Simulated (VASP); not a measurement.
OSZICAR of a VASP run on MgTe:

File OSZICAR:
```
       N       E                     dE             d eps       ncg     rms          rms(c)
DAV:   1    -0.371948401903E+02   -0.37195E+02   -0.28522E-04   386   0.758E-02    0.253E-02
DAV:   2    -0.371948230273E+02    0.17163E-04   -0.91816E-05   421   0.420E-02    0.222E-02
DAV:   3    -0.371948178977E+02    0.51297E-05   -0.97825E-06   428   0.138E-02    0.219E-02
DAV:   4    -0.371948145330E+02    0.33647E-05   -0.66349E-06   373   0.129E-02    0.967E-03
DAV:   5    -0.371948135101E+02    0.10229E-05   -0.68994E-06   473   0.116E-02    0.327E-03
DAV:   6    -0.371948137548E+02   -0.24470E-06   -0.20718E-06   290   0.574E-03
   1 F= -.37194814E+02 E0= -.37194814E+02  d E =-.154934E-11
```

Problem. Which electronic solver shows in the log?

Solution. It is blocked Davidson (ALGO = Normal, or the opening steps of other solvers). The INCAR had ALGO = Normal.

Problem. Can the final energy be trusted as converged?

Solution. The run converged. It stopped with EDIFF = 1E-6, NELM = 100 (PBE GGA, plane waves, VASP's PBE PAW potentials (set 64)).

The cell is a thin slab with vacuum, built from MgTe (wurtzite): (100) face.
